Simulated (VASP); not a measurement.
# VMo2 (Fm-3m) in VASP: single point with r2SCAN

Aim: the single point of VMo2 with r2SCAN.

Program: VASP 6.6.1. These are calculated values, not measurements. Logs are shortened: lines on timing, memory, paths and dates and some standing lists are left out, and cuts for length are marked.

## Step 1: Starting point

Symmetry: Fm-3m, No. 225, cubic system. Conventional cell: a = 5.597 Å, b = 5.597 Å, c = 5.597 Å, α = 90.00°, β = 90.00°, γ = 90.00°. V (site symmetry m-3m) has 8 Mo at 2.42 Å as nearest neighbours. Mo (site symmetry -43m) is surrounded by 4 V at 2.42 Å.

The cell was built by a generator and needn't be a form met in nature.

## Step 2: Single point, r2SCAN

File POSCAR:

```
VMo2
1.0
    0.0000000000      2.7986040800      2.7986040800
    2.7986040800      0.0000000000      2.7986040800
    2.7986040800      2.7986040800      0.0000000000
V Mo
1 2
Direct
    0.0000000000      0.0000000000      0.0000000000
    0.2500000000      0.2500000000      0.2500000000
    0.7500000000      0.7500000000      0.7500000000
```

File INCAR.step1:

```
PREC = Accurate ; ENCUT = 520
ISMEAR = -1 ; SIGMA = 0.0152
LREAL = F ; LASPH = T
NELM = 100 ; NBANDS = 28
GGA = PE ; ALGO = Normal
EDIFF = 1E-4 ; LWAVE = T
LCHARG = F
```

File INCAR.step2:

```
PREC = Accurate ; ENCUT = 520
EDIFF = 1E-7 ; ISMEAR = -1
SIGMA = 0.0152 ; LREAL = F
LASPH = T ; NELM = 100
ALGO = Normal ; ISIF = 2
LWAVE = F ; LCHARG = F
METAGGA = R2SCAN ; LMIXTAU = T
NBANDS = 28 ; ISTART = 1
```

File KPOINTS:

```
regular mesh
0
Gamma
  10 10 10
```

Potentials or basis: VASP PAW PBE potentials, release 64 (V_sv, Mo_sv).

The run is started by

```bash
> cat potpaw_PBE.64/V_sv/POTCAR potpaw_PBE.64/Mo_sv/POTCAR > POTCAR
> cp INCAR.step1 INCAR
> mpirun -np 1 vasp_std > vasp.out
> cp INCAR.step2 INCAR
> mpirun -np 1 vasp_std > vasp.out
```

OUTCAR:

```text
PREC = Accurate
   ENCUT = 520
   EDIFF = 1E-7
   ISMEAR = -1
   LREAL = F
   LASPH = T
   NELM = 100
   ISIF = 2
   METAGGA = R2SCAN
   ISTART = 1

 ion  position               nearest neighbor table
   1  0.000  0.000  0.000-   3 2.42   3 2.42   3 2.42   2 2.42   2 2.42   2 2.42   3 2.42   2 2.42

   2  0.250  0.250  0.250-   1 2.42   1 2.42   1 2.42   1 2.42   3 2.80   3 2.80   3 2.80   3 2.80
                             3 2.80   3 2.80
   3  0.750  0.750  0.750-   1 2.42   1 2.42   1 2.42   1 2.42   2 2.80   2 2.80   2 2.80   2 2.80
                             2 2.80   2 2.80

  LATTYP: Found a face centered cubic cell.
 ALAT       =     5.5972081600

  Lattice vectors:

 A1 = (   0.0000000000,   2.7986040800,   2.7986040800)
 A2 = (   2.7986040800,   0.0000000000,   2.7986040800)
 A3 = (   2.7986040800,   2.7986040800,   0.0000000000)

Analysis of symmetry for initial positions (statically):
=====================================================================
 Subroutine PRICEL returns:
 Original cell was already a primitive cell.

 Routine SETGRP: Setting up the symmetry group for a
 face centered cubic supercell.

 Subroutine GETGRP returns: Found 48 space group operations
 (whereof 48 operations were pure point group operations)
 out of a pool of 48 trial point group operations.

The static configuration has the point symmetry O_h .

Analysis of symmetry for dynamics (positions and initial velocities):
=====================================================================
 Subroutine PRICEL returns:
 Original cell was already a primitive cell.

 Routine SETGRP: Setting up the symmetry group for a
 face centered cubic supercell.

 Subroutine GETGRP returns: Found 48 space group operations
 (whereof 48 operations were pure point group operations)
 out of a pool of 48 trial point group operations.

The dynamic configuration has the point symmetry O_h .

 Subroutine INISYM returns: Found 48 space group operations
 (whereof 48 operations are pure point group operations),
 and found     1 'primitive' translations

----------------------------------------------------------------------------------------

                                     Primitive cell

  volume of cell :      43.8384

  direct lattice vectors                    reciprocal lattice vectors
     0.000000000  2.798604080  2.798604080    -0.178660498  0.178660498  0.178660498
     2.798604080  0.000000000  2.798604080     0.178660498 -0.178660498  0.178660498
     2.798604080  2.798604080  0.000000000     0.178660498  0.178660498 -0.178660498

  length of vectors
     3.957823846  3.957823846  3.957823846     0.309449061  0.309449061  0.309449061

  position of ions in fractional coordinates (direct lattice)
     0.000000000  0.000000000  0.000000000
     0.250000000  0.250000000  0.250000000
     0.750000000  0.750000000  0.750000000

  ion indices of the primitive-cell ions
   primitive index   ion index
                 1           1
                 2           2
                 3           3

----------------------------------------------------------------------------------------

 KPOINTS: regular mesh

Automatic generation of k-mesh.
 Grid dimensions read from file:
 generate k-points for:   10   10   10

 Generating k-lattice:

  Cartesian coordinates                     Fractional coordinates (reciprocal lattice)
    -0.017866050  0.017866050  0.017866050     0.100000000  0.000000000  0.000000000
     0.017866050 -0.017866050  0.017866050     0.000000000  0.100000000  0.000000000
     0.017866050  0.017866050 -0.017866050     0.000000000  0.000000000  0.100000000

  Length of vectors
     0.030944906  0.030944906  0.030944906

  Shift w.r.t. Gamma in fractional coordinates (k-lattice)
     0.000000000  0.000000000  0.000000000

 Subroutine IBZKPT returns following result:
 ===========================================

 Found     47 irreducible k-points:

 Following reciprocal coordinates:
            Coordinates               Weight
  0.000000  0.000000  0.000000      1.000000
  0.100000  0.000000  0.000000      8.000000
  0.200000  0.000000  0.000000      8.000000
  0.300000  0.000000  0.000000      8.000000
  0.400000  0.000000  0.000000      8.000000
  0.500000  0.000000  0.000000      4.000000
[... 16 lines left out ...]
  0.300000  0.300000  0.000000      6.000000
  0.400000  0.300000  0.000000     24.000000
 [... further k-points ...]
   k-points           NKPTS =     47   k-points in BZ     NKDIM =     47   number of bands    NBANDS=     28
   number of dos      NEDOS =    301   number of ions     NIONS =      3
   total plane-waves  NPLWV =  27000
   dimension x,y,z NGX =    30 NGY =   30 NGZ =   30
   dimension x,y,z NGXF=    60 NGYF=   60 NGZF=   60
   ions per type =               1   2
   NGX,Y,Z   is equivalent  to a cutoff of  12.60, 12.60, 12.60 a.u.
   NGXF,Y,Z  is equivalent  to a cutoff of  25.20, 25.20, 25.20 a.u.
 SYSTEM =  unknown system
   PREC   = accura    normal or accurate (medium, high low for compatibility)
   ISTART =      1    job   : 0-new  1-cont  2-samecut
   ICHARG =      0    charge: 1-file 2-atom 10-const
   ISPIN  =      1    spin polarized calculation?
   LNONCOLLINEAR =      F non collinear calculations
   LSORBIT =      F    spin-orbit coupling
   LASPH  =      T    aspherical Exc in radial PAW
   ENCUT  =  520.0 eV  38.22 Ry    6.18 a.u.   7.36  7.36  7.36*2*pi/ulx,y,z
   NELM   =    100;   NELMIN=  2; NELMDL=  0     # of ELM steps
   EDIFF  = 0.1E-06   stopping-criterion for ELM
   LREAL  =      F    real-space projection
   EDIFFG = 0.1E-05   stopping-criterion for IOM
   NSW    =      0    number of steps for IOM
   IBRION =     -1    ionic relax: 0-MD 1-quasi-New 2-CG
   NFREE  =      0    steps in history (QN), initial steepest desc. (CG)
   ISIF   =      2    stress and relaxation
   ISYM   =      2    0-nonsym 1-usesym 2-fastsym
   POTIM  = 0.5000    time-step for ionic-motion
   TEBEG  =    0.0;   TEEND  =   0.0 temperature during run
   PSTRESS=    0.0 pullay stress
   NELECT =      41.0000    total number of electrons
   NUPDOWN=      -1.0000    fix difference up-down
   EMIN   =  10.00;   EMAX   =-10.00  energy-range for DOS
   EFERMI =   0.00;   METHOD = LEGACY
   ISMEAR =    -1;   SIGMA  =   0.02  broadening in eV -4-tet -1-fermi 0-gaus
   EFERMI_NEDOS =   21; number of points for ismear=-14 and -15
   IALGO  =     38    algorithm
   IMIX   =      4    mixing-type and parameters
     AMIX     =   0.40;   BMIX     =  1.00
     AMIX_MAG =   1.60;   BMIX_MAG =  1.00
  volume/ion in A,a.u.               =      14.61        98.61
  Fermi-wavevector in a.u.,A,eV,Ry     =   1.600975  3.025405 34.873394  2.563122
  Thomas-Fermi vector in A             =   2.698027
   LORBIT       =      0    0 simple, 1 ext, 2 COOP (PROOUT), +10 PAW based schemes
   METAGGA = R2SCAN    functional components
   LHFCALC =     F    Hartree Fock is set to
   AEXX    =    0.0000 exact exchange contribution
   IVDW    =     0    specifies the selected vdW correction
   LEPSILON=     F    determine dielectric tensor
   LRPA    =     F    only Hartree local field effects (RPA)
 non-spin polarized calculation
  energy-cutoff  :      520.00
  volume of cell :       43.84
 maximum number of plane-waves:      1243
 NGX is ok and might be reduce to    30
   NGX = 15   NGY = 15   NGZ = 15

 number of electron      41.0000007 magnetization

 Free energy of the ion-electron system (eV)
  ---------------------------------------------------
  ext. energy  EPLUGINS =         0.00000000
  ---------------------------------------------------
  free energy    TOTEN  =       -62.96486554 eV

  energy without entropy =      -62.96237810  energy(sigma->0) =      -62.96362182

 E-fermi :  11.7486     XC(G=0): -14.2472

 val. band max:       11.7336788822   @ k =   0.5000   0.3000   0.1000
 cond. band min:      11.7538744895   @ k =   0.4000   0.2000   0.0000
 fundamental gap:      0.0201956073
 Fermi energy:        11.7485938416

 k-point     1 :       0.0000    0.0000    0.0000
  band No.  band energies     occupation
      1     -54.1220      2.00000
      2     -50.6186      2.00000
      3     -50.3768      2.00000
      4     -27.0899      2.00000
      5     -27.0899      2.00000
      6     -27.0899      2.00000
[... 20 lines left out ...]
     27      16.7793      0.00000
     28      16.7793      0.00000

 k-point     2 :       0.1000    0.0000    0.0000
  band No.  band energies     occupation
      1     -54.1190      2.00000
      2     -50.6156      2.00000
      3     -50.3840      2.00000
      4     -27.0971      2.00000
      5     -27.0971      2.00000
      6     -27.0935      2.00000
[... 20 lines left out ...]
     27      16.7710      0.00000
     28      16.7710      0.00000

 k-point     3 :       0.2000    0.0000    0.0000
  band No.  band energies     occupation
      1     -54.1112      2.00000
      2     -50.6055      2.00000
      3     -50.4050      2.00000
      4     -27.1157      2.00000
      5     -27.1157      2.00000
      6     -27.0987      2.00000
[... 20 lines left out ...]
     27      16.6009      0.00000
     28      16.6009      0.00000

 k-point     4 :       0.3000    0.0000    0.0000
  band No.  band energies     occupation
      1     -54.1015      2.00000
      2     -50.5866      2.00000
      3     -50.4374      2.00000
      4     -27.1381      2.00000
      5     -27.1380      2.00000
      6     -27.0967      2.00000
[... 578 lines left out ...]
     27      16.0134      0.00000
     28      16.7418      0.00000

 k-point    23 :       0.3000    0.3000    0.0000
  band No.  band energies     occupation
      1     -54.0948      2.00000
      2     -50.5921      2.00000
      3     -50.4404      2.00000
      4     -27.2050      2.00000
      5     -27.2050      2.00000
      6     -27.0131      2.00000
[... 20 lines left out ...]
     27      15.9312      0.00000
     28      16.6522      0.00000

 k-point    24 :       0.4000    0.3000    0.0000
  band No.  band energies     occupation
      1     -54.0886      2.00000
      2     -50.5820      2.00000
      3     -50.4589      2.00000
      4     -27.2250      2.00000
      5     -27.2201      2.00000
      6     -27.0042      2.00000
[... 20 lines left out ...]
     27      15.7938      0.00000
     28      16.3898      0.00000

 [... further k-points ...]

------------------------ aborting loop because EDIFF is reached ----------------------------------------

  FORCE on cell =-STRESS in cart. coord.  units (eV):
  Direction    XX          YY          ZZ          XY          YZ          ZX
  --------------------------------------------------------------------------------------
  -------------------------------------------------------------------------------------
  Total       10.1076314     10.1076314     10.1076314      0.0000000      0.0000000     -0.0000000
  in kB      369.4074010    369.4074010    369.4074010      0.0000000      0.0000000     -0.0000000
  external PRESSURE =     369.4074010 kB  Pullay stress =       0.0000000 kB

 VOLUME and BASIS-vectors are now :
 -----------------------------------------------------------------------------
  energy-cutoff  :      520.00
  volume of cell :       43.84
      direct lattice vectors                 reciprocal lattice vectors
     0.000000000  2.798604080  2.798604080    -0.178660498  0.178660498  0.178660498
     2.798604080  0.000000000  2.798604080     0.178660498 -0.178660498  0.178660498
     2.798604080  2.798604080  0.000000000     0.178660498  0.178660498 -0.178660498

 POSITION                                       TOTAL-FORCE (eV/Angst)
 -----------------------------------------------------------------------------------
      0.00000      0.00000      0.00000         0.000000      0.000000     -0.000000
      1.39930      1.39930      1.39930         0.000000      0.000000      0.000000
      4.19791      4.19791      4.19791        -0.000000     -0.000000     -0.000000
 -----------------------------------------------------------------------------------
    total drift:                                0.000000     -0.000000      0.000000

  FREE ENERGIE OF THE ION-ELECTRON SYSTEM (eV)
  ---------------------------------------------------
  free  energy   TOTEN  =       -62.9648655372 eV

  energy  without entropy=      -62.9623781014  energy(sigma->0) =      -62.96362182
```

Run time: 3.9 min. Hardware: 1 thread of Intel Xeon Platinum 8259CL at 2.50GHz (Skylake/Cascade Lake), shared host; peak memory 0.2 GiB.

What came out:

- Free energy: -62.9649 eV
- Pressure: 36.9 GPa
- Band gap on the k mesh: none (metal or under the smearing width)

Levels at points of the mesh, in eV from the Fermi level:
```
           k point  band 17  band 18  band 19  band 20  band 21  band 22  band 23  band 24  band 25  band 26
(0.00, 0.00, 0.00)    -3.15    -3.15    -0.63    -0.63    -0.63     3.54     3.54     4.08     4.08     4.08
(0.50, 0.00, 0.00)    -2.19    -2.19    -2.10    -1.20    -1.20     0.16     0.16     1.42     3.38     3.38
(0.50, 0.50, 0.00)    -2.09    -2.09    -1.07     0.33     0.33     0.68     2.91     3.00     4.08     4.12
```

Caveat: the pressure on the cell as given is tens of GPa; the PAW data sets were made with another functional, which shifts forces and pressure a little.
